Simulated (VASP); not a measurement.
Output of a VASP run:

### OSZICAR
```
       N       E                     dE             d eps       ncg     rms          rms(c)
DAV:   1     0.510768059086E+03    0.51077E+03   -0.31089E+04  1122   0.113E+03
DAV:   2    -0.403773170033E+02   -0.55115E+03   -0.53735E+03  1059   0.380E+02
DAV:   3    -0.662248362574E+02   -0.25848E+02   -0.25393E+02  1133   0.769E+01
DAV:   4    -0.666856165274E+02   -0.46078E+00   -0.45993E+00  1108   0.966E+00
DAV:   5    -0.666969566363E+02   -0.11340E-01   -0.11336E-01  1233   0.142E+00    0.323E+01
DAV:   6    -0.641567410752E+02    0.25402E+01   -0.21192E+01  1069   0.261E+01    0.756E+00
DAV:   7    -0.637376573893E+02    0.41908E+00   -0.29054E+00  1066   0.937E+00    0.744E+00
DAV:   8    -0.636320273096E+02    0.10563E+00   -0.39148E-01  1030   0.344E+00    0.757E-01
DAV:   9    -0.636305010359E+02    0.15263E-02   -0.17034E-02  1179   0.631E-01    0.474E-01
DAV:  10    -0.636299495026E+02    0.55153E-03   -0.25932E-03  1065   0.321E-01    0.121E-01
DAV:  11    -0.636299270596E+02    0.22443E-04   -0.24546E-04  1094   0.853E-02    0.537E-02
DAV:  12    -0.636299264596E+02    0.60004E-06   -0.14900E-05  1009   0.214E-02    0.115E-02
DAV:  13    -0.636299233317E+02    0.31279E-05   -0.23997E-06   678   0.909E-03    0.400E-03
DAV:  14    -0.636299229802E+02    0.35153E-06   -0.30113E-07   533   0.287E-03
   1 F= -.63629923E+02 E0= -.63629815E+02  d E =-.214966E-03
```

**OUTCAR**
```
------------------------ aborting loop because EDIFF is reached ----------------------------------------
  FORCE on cell =-STRESS in cart. coord.  units (eV):
  Direction    XX          YY          ZZ          XY          YZ          ZX
  --------------------------------------------------------------------------------------
  Total        2.4643219      2.4643219      2.4643219     -0.0000000      0.0000000      0.0000000
  in kB       37.8209664     37.8209664     37.8209664     -0.0000000      0.0000000      0.0000000
  external PRESSURE =      37.8209664 kB  Pullay stress =       0.0000000 kB
  volume of cell :      104.39
      direct lattice vectors                 reciprocal lattice vectors
     4.708600000  0.000000000  0.000000000     0.212377352  0.000000000  0.000000000
     0.000000000  4.708600000  0.000000000     0.000000000  0.212377352  0.000000000
     0.000000000  0.000000000  4.708600000     0.000000000  0.000000000  0.212377352
 POSITION                                       TOTAL-FORCE (eV/Angst)
 -----------------------------------------------------------------------------------
      0.76477      1.58953      3.11907        -0.039611      0.039611     -0.039611
      1.58953      3.11907      0.76477         0.039611     -0.039611     -0.039611
      3.11907      0.76477      1.58953        -0.039611     -0.039611      0.039611
      3.94383      3.94383      3.94383         0.039611      0.039611      0.039611
      4.09926      2.96364      1.74496        -0.063015      0.063015     -0.063015
      2.96364      1.74496      4.09926         0.063015     -0.063015     -0.063015
      1.74496      4.09926      2.96364        -0.063015     -0.063015      0.063015
      0.60934      0.60934      0.60934         0.063015      0.063015      0.063015
 -----------------------------------------------------------------------------------
    total drift:                                0.000002      0.000001     -0.000000
  FREE ENERGIE OF THE ION-ELECTRON SYSTEM (eV)
  ---------------------------------------------------
  free  energy   TOTEN  =       -63.6299229802 eV

  energy  without entropy=      -63.6297080142  energy(sigma->0) =      -63.62981550
```
(Selected blocks of OUTCAR.)

POSCAR:
```
SiRu
1
    4.7086000000     0.0000000000     0.0000000000
    0.0000000000     4.7086000000     0.0000000000
    0.0000000000     0.0000000000     4.7086000000
Si Ru
4 4
Direct
  0.1624200000   0.3375800000   0.6624200000
  0.3375800000   0.6624200000   0.1624200000
  0.6624200000   0.1624200000   0.3375800000
  0.8375800000   0.8375800000   0.8375800000
  0.8705900000   0.6294100000   0.3705900000
  0.6294100000   0.3705900000   0.8705900000
  0.3705900000   0.8705900000   0.6294100000
  0.1294100000   0.1294100000   0.1294100000
```

### Question
Reconstruct the remaining input files.

### Answer
This is not unique; one that fits is the input of the run itself, PBE GGA, plane waves, VASP's PBE PAW potentials (set 64).

### INCAR
```
# general
SYSTEM  = SiRu
PREC    = Accurate
ENCUT   = 300
LREAL   = .FALSE.
LASPH   = .TRUE.

# electronic loop
EDIFF   = 1E-6
NELM    = 100
ALGO    = Normal
LMAXMIX = 4

# smearing
ISMEAR  = -1
SIGMA   = 0.02

# functional
GGA     = PE

# ions
ISIF    = 2

# output
LWAVE   = .FALSE.
LCHARG  = .FALSE.
```

File KPOINTS:
```
Automatic mesh
0
Gamma
4 4 4
0 0 0
```

POTCAR, in this order: Si Ru_pv (PBE.64 set). Program: vasp_std.

At this cut-off the stress carries a Pulay error, which pulls relaxed volumes low.

The structure comes from a computed database's SiRu entry; how it stands against other phases isn't given here. The cell was not relaxed at this level.
